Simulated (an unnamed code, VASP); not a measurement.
# Zn (Zn(0001), 4 layers) in two plane-wave programs

Wanted: the spread between two codes on one cell, functional and k mesh. Of the first pair: The structure shown is the start of the unnamed-code relaxation below; VASP solves that cell, so the two are compared at the walk's first step.

Program: the unnamed code. Level of theory: plane waves, with VASP 6.6.1 beside it; PBE. Results are calculated unless marked as measured.

## Step 1: The starting structure

The cell holds 4 atoms: 4 Zn. Its edges and angles: a = 2.660 Å, b = 2.660 Å, c = 22.405 Å, α = 90.0°, β = 90.0°, γ = 60.0°. Vacuum lies along c.

## Step 2: unnamed code: relaxation, PBE

The unnamed code runs on its default PAW (the set named soft_2) files.

The two programs are compared at the cell with which this relaxation starts, whose forces are those of its first step.

input.yaml

```yaml
crystal:
  lattice:
    - [2.66, 0.0, 0.0]
    - [1.33, 2.3036275741, 0.0]
    - [0.0, 0.0, 22.40544]
  atoms:
    - { symbol: Zn, position: [0.6666666667, 0.6666666667, 0.3347401345] }
    - { symbol: Zn, position: [0.0, 0.0, 0.4449133782] }
    - { symbol: Zn, position: [0.6666666667, 0.6666666667, 0.5550866218] }
    - { symbol: Zn, position: [0.0, 0.0, 0.6652598655] }
kpoints:
  mp_grid: { grid: [12, 12, 1] }
hamiltonian:
  xc: pbe
scf:
  occupations: { method: fermi_dirac, width: 0.1 }
  convergence: { dr2_threshold: 1.0e-08 }
efield:
  axis: 3
  dipole_correction: true
  ramp_position: 0.97
  ramp_width: 0.04
relax:
  f_tol: 0.01
  constraints: [{ sites: [0, 1] }]
output:
  write_potential: true
  write_density: true
  volumetric_format: npy
```

Command:

```
$ dft run input.yaml --threads 4 --pin off --max-ram 8192MiB --backend cpu --events-out ev --progress --plain --runs-dir out
```

Numbers of over 12 decimals in the logs are rounded to 6 here.

Output:

```text
Engine: dft, aarch64-unknown-linux-gnu
Pseudopotentials: kind: paw
Pseudopotential: Zn, paw, valence charge 12, recommended cutoff 420 eV (normal), Zn.paw
Functional definition: PBE
  parameter kappa = 0.804
  parameter beta = 0.066725
  exchange = pbe_x(kappa = kappa, mu = beta*pi^2/3)
  correlation = pbe_c(beta = beta)
Crystal: 4 atoms, lattice volume = 137.293 Å³
Basis set: ecut = 420 eV, 2757 PW (Γ), exchange–correlation on 36×36×300 points (8 copies of the dense FFT grid, shifted against one another)
Bands: 29, of which v1, the nominal top of the filled ones, is band 24 counted from 1 (23 counted from 0)
Symmetry: 6 space group operations
k-points: 19 of 144 (time reversal used)
Non-local potential: Zn, projectors of the file, l = 0: 2, l = 1: 2, l = 2: 3, l = 3: 1
PAW form: soft (Blöchl's): semilocal exchange-correlation on the pseudo side does not see the compensation charge
PAW one-centre angular grid: Zn, 590 points (default); XC on 64 Gauss nodes
Initial density: superposition of atomic densities (neutral atoms: chi_scale 0, normalization atom), corrected by the library's trained network
Initial wavefunctions: pseudopotential atomic-orbital guess
Functional: x = pbe(κ = 0.804, μ = 0.219515), c = pbe(β = 0.066725)
SCF iter   1: F=—  HF=-13275.911500 eV  |F-HF|=—  |Δ(HF+E_count)|=         —  Δρ=1.70e-3  dr2=2.84e-2  ethr=1.77e-3  p=0.001 e·Å  D=8.92e-4 V/Å  ΔV_dip=-0.02 eV  dr2_dipole=5.07e-5  V_vac-E_F(+/−)=3.76/3.78 eV  ⟨swp⟩=9.7  Hψ=3234  notcnv=0
efield: sawtooth ramp at fractional position 0.9700 (set: `efield.ramp_position`, or a place that a band, a saddle search or an elastic batch's reference lends), width 0.0400; the density the first Hamiltonian is built on has a dipole p = 0.001 e·Å; the dipole correction subtracts the counter field D = 8.92e-4 V/Å, which shifts the + side's vacuum level by -0.02 eV against the − side's; the planar-averaged density in the ramp window peaks in size at 3.0e-5 e/Å³
preconditioner: auto → LDOS  [metal: Δε(μ)=0.040 eV  Ē_g=10.208 eV  σ=0.100 eV  W_gap=0.10  n_scr=16 (ndim 8)  ℏωp=22.0 eV  f_vac=0.513  D(μ)=1.12/eV (n_scr^D=8)  β→1.0]
SCF iter   2: F=—  HF=-13275.913762 eV  |F-HF|=—  |Δ(HF+E_count)|=   2.26e-3  Δρ=2.15e-3  dr2=1.09e-2  ethr=5.92e-5  p=-0.000 e·Å  D=-1.15e-4 V/Å  ΔV_dip=0.00 eV  dr2_dipole=1.36e-8  V_vac-E_F(+/−)=3.91/3.90 eV  ⟨swp⟩=2.0  Hψ=1239  notcnv=0  defer=1
SCF iter   3: F=—  HF=-13275.910796 eV  |F-HF|=—  |Δ(HF+E_count)|=   2.97e-3  Δρ=5.67e-4  dr2=4.26e-4  ethr=2.26e-5  p=0.000 e·Å  D=2.19e-5 V/Å  ΔV_dip=-0.00 eV  dr2_dipole=4.82e-7  V_vac-E_F(+/−)=3.88/3.88 eV  ⟨swp⟩=2.0  Hψ=1037  notcnv=0  defer=1
SCF iter   4: F=—  HF=-13275.910779 eV  |F-HF|=—  |Δ(HF+E_count)|=   1.65e-5  Δρ=4.15e-4  dr2=1.93e-4  ethr=8.88e-7  p=0.000 e·Å  D=5.12e-6 V/Å  ΔV_dip=-0.00 eV  dr2_dipole=1.18e-7  V_vac-E_F(+/−)=3.87/3.87 eV  ⟨swp⟩=3.7  Hψ=1369  notcnv=0  defer=1
SCF iter   5: F=—  HF=-13275.910716 eV  |F-HF|=—  |Δ(HF+E_count)|=   6.38e-5  Δρ=8.68e-5  dr2=9.87e-6  ethr=4.03e-7  p=-0.000 e·Å  D=-6.19e-6 V/Å  ΔV_dip=0.00 eV  dr2_dipole=2.76e-8  V_vac-E_F(+/−)=3.88/3.88 eV  ⟨swp⟩=2.0  Hψ=988  notcnv=0  defer=1
SCF iter   6: F=—  HF=-13275.910701 eV  |F-HF|=—  |Δ(HF+E_count)|=   1.42e-5  Δρ=1.13e-5  dr2=1.71e-7  ethr=2.06e-8  p=-0.000 e·Å  D=-3.15e-6 V/Å  ΔV_dip=0.00 eV  dr2_dipole=1.43e-9  V_vac-E_F(+/−)=3.88/3.88 eV  ⟨swp⟩=2.0  Hψ=1006  notcnv=0  defer=1
SCF iter   7: F=-13275.910702 eV  HF=-13275.910702 eV  |F-HF|=7.04e-9  |Δ(HF+E_count)|=   2.66e-7  Δρ=1.71e-6  dr2=3.69e-9  ethr=2.08e-11  p=0.000 e·Å  D=8.70e-7 V/Å  ΔV_dip=-0.00 eV  dr2_dipole=1.30e-10  V_vac-E_F(+/−)=3.88/3.88 eV  ⟨swp⟩=8.8  Hψ=5164  notcnv=0
SCF 1 converged in 7 iterations: F = -13275.910702 eV  dr2 = 3.69e-9
  greatest PAW one-centre occupation: 0.982 electrons in one spin orbital (limit 2), on the Zn atom at site 0 (counted from 0), in its partial waves of l = 2
relax step   1: F+E_penalty+E_count = -13275.91070173 eV  Δ(F+E_penalty+E_count) = +0.000e0 eV  max|allowed force component| = 2.811e-2 eV/Å  Δτ_max = 0.0000 Å  (7 SCF iters, accepted)
Initial density: handed on by an earlier stage of this run
Initial wavefunctions: those handed on with the density
iter 1 solved again at ethr=2.95e-7 eV; its pass at ethr=3.10e-3 eV (dr2=1.42e-4 eV) is discarded
SCF iter   1: F=—  HF=-13275.910999 eV  |F-HF|=—  |Δ(HF+E_count)|=         —  Δρ=2.52e-4  dr2=6.02e-5  ethr=2.95e-7  p=0.000 e·Å  D=8.64e-7 V/Å  ΔV_dip=-0.00 eV  dr2_dipole=2.60e-6  V_vac-E_F(+/−)=3.89/3.89 eV  ⟨swp⟩=3.2  Hψ=2193  notcnv=0  defer=1
efield: sawtooth ramp at fractional position 0.9700 (set: `efield.ramp_position`, or a place that a band, a saddle search or an elastic batch's reference lends), width 0.0400; the density the first Hamiltonian is built on has a dipole p = 0.000 e·Å; the dipole correction subtracts the counter field D = 8.64e-7 V/Å, which shifts the + side's vacuum level by -0.00 eV against the − side's; the planar-averaged density in the ramp window peaks in size at 2.4e-6 e/Å³
preconditioner: auto → LDOS  [metal: Δε(μ)=0.031 eV  Ē_g=10.208 eV  σ=0.100 eV  W_gap=0.08  n_scr=16 (ndim 8)  ℏωp=22.0 eV  f_vac=0.512  D(μ)=1.11/eV (n_scr^D=8)  β→1.0]
SCF iter   2: F=—  HF=-13275.911006 eV  |F-HF|=—  |Δ(HF+E_count)|=   7.14e-6  Δρ=1.73e-4  dr2=3.92e-5  ethr=1.25e-7  p=0.000 e·Å  D=6.43e-4 V/Å  ΔV_dip=-0.01 eV  dr2_dipole=3.06e-6  V_vac-E_F(+/−)=3.87/3.88 eV  ⟨swp⟩=2.0  Hψ=1009  notcnv=0  defer=1
SCF iter   3: F=—  HF=-13275.910999 eV  |F-HF|=—  |Δ(HF+E_count)|=   6.38e-6  Δρ=1.14e-4  dr2=1.20e-5  ethr=8.17e-8  p=0.000 e·Å  D=4.07e-4 V/Å  ΔV_dip=-0.01 eV  dr2_dipole=7.35e-7  V_vac-E_F(+/−)=3.87/3.88 eV  ⟨swp⟩=2.0  Hψ=1001  notcnv=0  defer=1
SCF iter   4: F=—  HF=-13275.910992 eV  |F-HF|=—  |Δ(HF+E_count)|=   7.09e-6  Δρ=1.54e-5  dr2=4.55e-7  ethr=2.51e-8  p=0.000 e·Å  D=4.36e-4 V/Å  ΔV_dip=-0.01 eV  dr2_dipole=3.03e-8  V_vac-E_F(+/−)=3.87/3.88 eV  ⟨swp⟩=2.0  Hψ=941  notcnv=0  defer=1
SCF iter   5: F=—  HF=-13275.910995 eV  |F-HF|=—  |Δ(HF+E_count)|=   2.28e-6  Δρ=5.98e-6  dr2=6.25e-8  ethr=9.48e-10  p=0.000 e·Å  D=4.75e-4 V/Å  ΔV_dip=-0.01 eV  dr2_dipole=1.25e-8  V_vac-E_F(+/−)=3.87/3.88 eV  ⟨swp⟩=2.1  Hψ=976  notcnv=0  defer=1
SCF iter   6: F=-13275.910995 eV  HF=-13275.910995 eV  |F-HF|=1.78e-9  |Δ(HF+E_count)|=   3.13e-8  Δρ=1.12e-6  dr2=5.42e-9  ethr=2.08e-11  p=0.000 e·Å  D=4.75e-4 V/Å  ΔV_dip=-0.01 eV  dr2_dipole=1.12e-9  V_vac-E_F(+/−)=3.87/3.88 eV  ⟨swp⟩=8.3  Hψ=4920  notcnv=0
SCF 2 converged in 6 iterations: F = -13275.910995 eV  dr2 = 5.42e-9
  greatest PAW one-centre occupation: 0.982 electrons in one spin orbital (limit 2), on the Zn atom at site 3 (counted from 0), in its partial waves of l = 2
relax step   2: F+E_penalty+E_count = -13275.91099458 eV  Δ(F+E_penalty+E_count) = -2.928e-4 eV  max|allowed force component| = 5.642e-3 eV/Å  Δτ_max = 0.0182 Å  (6 SCF iters, accepted)
NSCF: frozen V_eff on 19 k-points
the band table was solved once a step of the walk had ended and its energy, with any forces and stress, was formed, with the checks that follow a solve (2739 applications of the Hamiltonian). They found nothing against the state; the energy, forces and stress were not computed again (output.eigenvalues in the input reference)
WARN: The output density's exchange-correlation potential varies sharply where the density is thin. Do not read a vacuum level from v_tot or v_xc, or from such a field of the output density. On a cell that repeats whose density bears no net charge and no dipole along the vacuum's axis use v_es (v_loc + v_h of the components); under efield.dipole_correction with no amplitude use v_es + v_field, which holds any externa [...]
SCF converged after 6 iterations
Free energy (F): -13275.910995 eV
Harris-Foulkes:  -13275.910995 eV  (|F-HF|=1.78e-9)
Internal energy: -13275.875749 eV  (E = F + TS)
E sigma→0 (E₀):  -13275.893372 eV
Entropy (-TS):   -0.035245 eV (-8.811 meV/atom)
Fermi energy:    2.811666 eV
Dipole field:    D = 0.000421 V/Å  (p = 0.000319 e·Å, saw-weighted, corrected)
Work function:   Φ+ = 3.8733 eV   Φ− = 3.8827 eV
Levels:          The Fermi level and band energies are counted from a zero that moves with the ramp; work functions are not
--- Per-component energies (eV) ---
  E_band       = -203.318462
  E_kinetic    = 522.507472
  E_local      = -47300.397234  (includes V_loc(G=0)·N_el)
  E_nonlocal   = 2441.960823
  E_hartree    = 22954.232138
  E_xc         = -549.693730
  E_vxc        = -208.816781  (∫ρ·V_xc dr)
  E_paw        = -7299.185274  (= ΣΔE_a)
  E_vpaw       = -1567.032491  (= ΣTr[D̂ρ^β])
  E_aug_tail   = -0.001482  (compensation charges beyond the density's cutoff)
  E_efield     = 0.000000  (sawtooth field / dipole correction)
  E_vefield    = -0.004624  (∫n·V_field dr)
  E_ewald      = 15954.701539
  E_smearing   = -0.035245  (= −TS)
  E_closure    = 0.000000  (closes the sum)
  Σ components = -13275.910995   (vs F -13275.910995, Δ=0.00e0)
--- Forces (eV/Å), atoms counted from 1 ---
  atom   1  Zn    -0.00000000     0.00000000    -0.02870747
  atom   2  Zn     0.00000000     0.00000000     0.02410040
  atom   3  Zn    -0.00000000     0.00000000    -0.00104173
  atom   4  Zn     0.00000000     0.00000000     0.00564164
  max |Σ_I F_I| component: 7.15e-6 eV/Å
--- Band table (eV; the first three rows and the last of 19) ---
  k-point 0: bands = [... 20 lower, -4.3250, -4.3250, -4.0713, -2.0089, 0.1769, 3.2029, 5.6099, 6.6362, ... 1 higher]
  k-point 1: bands = [... 20 lower, -4.3365, -4.3301, -3.8505, -1.8575, 0.4480, 3.4038, 5.7996, 6.8338, ... 1 higher]
  k-point 2: bands = [... 20 lower, -4.3483, -4.3431, -3.3739, -1.3983, 1.2138, 4.0032, 6.3680, 7.4250, ... 1 higher]
  k-point 18: bands = [... 20 lower, 2.9330, 2.9442, 3.1377, 3.8323, 3.8483, 4.1156, 5.4523, 5.5428, ... 1 higher]
--- Relaxed structure (2 steps of the walk, 2 accepted, 0 SCFs on fresh bases) ---
  F+E_penalty+E_count = -13275.91099458 eV   max|allowed force component| = 5.642e-3 eV/Å
  atoms:
    - { symbol: Zn, position: [0.666667, 0.666667, 0.334740] }
    - { symbol: Zn, position: [0.0, 0.0, 0.4449133782] }
    - { symbol: Zn, position: [0.666667, 0.666667, 0.555131] }
    - { symbol: Zn, position: [0, 0.0, 0.666071] }
```

Run time: 3.9 s. Hardware: 4 threads of Arm Neoverse V2, shared host; peak memory 0.41 GiB.

The column dr2 measures how far the density is from self-consistency, as an energy; F and HF (Harris–Foulkes) agree once it is small.

## Step 3: VASP: single point, PBE, start cell, pair 1

The same cell, functional, mesh and smearing now go to VASP, with its own data sets.

Lines of VASP's logs that name or quote its potential files are left out.

INCAR

```
SYSTEM = Zn
PREC = Accurate
ENCUT = 400
EDIFF = 1E-06
NELM = 120
ISMEAR = -1
SIGMA = 0.1
LREAL = .FALSE.
ALGO = Normal
GGA = PE
NBANDS = 30
LORBIT = 11
LWAVE = .FALSE.
LCHARG = .FALSE.
ISIF = 2
LDIPOL = .TRUE.
IDIPOL = 3
DIPOL = 0.5 0.5 0.5
LVHAR = .TRUE.
LASPH = .TRUE.
GGA_COMPAT = .FALSE.
NELMDL = -8
```

POSCAR

```
Zn
1.0
    2.6600000000      0.0000000000      0.0000000000
    1.3300000000      2.3036275741      0.0000000000
    0.0000000000      0.0000000000     22.4054400000
Zn
4
Direct
    0.6666665434      0.6666667283      0.3347401345
    0.9999998768      0.0000000617      0.4449133782
    0.6666665434      0.6666667283      0.5550866218
    0.9999998768      0.0000000617      0.6652598655
```

KPOINTS

```
Automatic mesh
0
Gamma
12 12 1
0 0 0
```

The projector-augmented-wave data sets are Zn (PBE family, release 64).

Command:

```
$ mpirun -np 1 vasp_std
```

Output:

```text
[banner, memory and clock lines left out]
running    1 mpi-ranks, on    1 nodes
 distrk:  each k-point on    1 cores,    1 groups
 distr:  one band on    1 cores,    1 groups

 POSCAR found type information on POSCAR Zn
 POSCAR found :  1 types and       4 ions
 LDA part: xc-table for (Slater+PW92), standard interpolation
 POSCAR, INCAR and KPOINTS ok, starting setup
 FFT: planning ... GRIDC
 FFT: planning ... GRID_SOFT
 FFT: planning ... GRID
 WAVECAR not read
 entering main loop
       N       E                     dE             d eps       ncg     rms          rms(c)
DAV:   1     0.267562031041E+03    0.26756E+03   -0.20707E+04  1140   0.164E+03
DAV:   2     0.151801455096E+02   -0.25238E+03   -0.24693E+03  1164   0.360E+02
DAV:   3    -0.436729139114E+01   -0.19547E+02   -0.19462E+02  1266   0.121E+02
DAV:   4    -0.460297041935E+01   -0.23568E+00   -0.23560E+00  1248   0.137E+01
DAV:   5    -0.460500670509E+01   -0.20363E-02   -0.20362E-02  1352   0.966E-01
DAV:   6    -0.460503956449E+01   -0.32859E-04   -0.32859E-04  1306   0.115E-01
DAV:   7    -0.460504016792E+01   -0.60343E-06   -0.60341E-06  1208   0.147E-02
DAV:   8    -0.460504018735E+01   -0.19421E-07   -0.19556E-07   852   0.286E-03    0.520E+00
DAV:   9    -0.424142817056E+01    0.36361E+00   -0.19479E+00  1278   0.228E+01    0.393E+00
DAV:  10    -0.422731066793E+01    0.14118E-01   -0.82961E-02  1288   0.609E+00    0.222E+00
DAV:  11    -0.422062851976E+01    0.66821E-02   -0.32138E-02  1266   0.725E+00    0.360E-01
DAV:  12    -0.421928103391E+01    0.13475E-02   -0.85391E-03  1322   0.366E+00    0.100E-01
DAV:  13    -0.421945872267E+01   -0.17769E-03   -0.50985E-03  1244   0.145E+00    0.908E-02
DAV:  14    -0.421951236666E+01   -0.53644E-04   -0.21160E-03  1260   0.913E-01    0.394E-02
DAV:  15    -0.421948323118E+01    0.29135E-04   -0.15529E-04  1288   0.280E-01    0.195E-02
DAV:  16    -0.421950504539E+01   -0.21814E-04   -0.13430E-04  1206   0.117E-01    0.129E-02
DAV:  17    -0.421952515110E+01   -0.20106E-04   -0.55003E-05  1206   0.114E-01    0.105E-02
DAV:  18    -0.421954089570E+01   -0.15745E-04   -0.88286E-06  1176   0.507E-02    0.393E-03
DAV:  19    -0.421954954207E+01   -0.86464E-05   -0.61573E-06  1190   0.544E-02    0.111E-03
DAV:  20    -0.421955760106E+01   -0.80590E-05   -0.12245E-06   812   0.200E-02    0.149E-03
DAV:  21    -0.421956429363E+01   -0.66926E-05   -0.77483E-07   726   0.246E-02    0.925E-04
DAV:  22    -0.421956924657E+01   -0.49529E-05   -0.17039E-07   714   0.851E-03    0.403E-04
DAV:  23    -0.421957067846E+01   -0.14319E-05   -0.46846E-08   714   0.494E-03    0.238E-04
DAV:  24    -0.421957138877E+01   -0.71031E-06   -0.51018E-08   708   0.163E-03
   1 F= -.42195714E+01 E0= -.42016030E+01  d E =-.359368E-01
```

(Continued in part 2 of 2.)

[Lines on the potential files, build, host, timing and source positions are cut from VASP's logs without a mark.]

[Logs are printed without paths, hosts, clocks, repeated set-up lines and the standing remarks that a program may print on its own settings, such as how far it seeks lower states.]

[Hosts, paths, dates, database ids (printed as entryN), source tags and the programs' standing remarks are cut or masked in the printed files.]

[VASP runs that did not converge can be left out without a line of their own.]
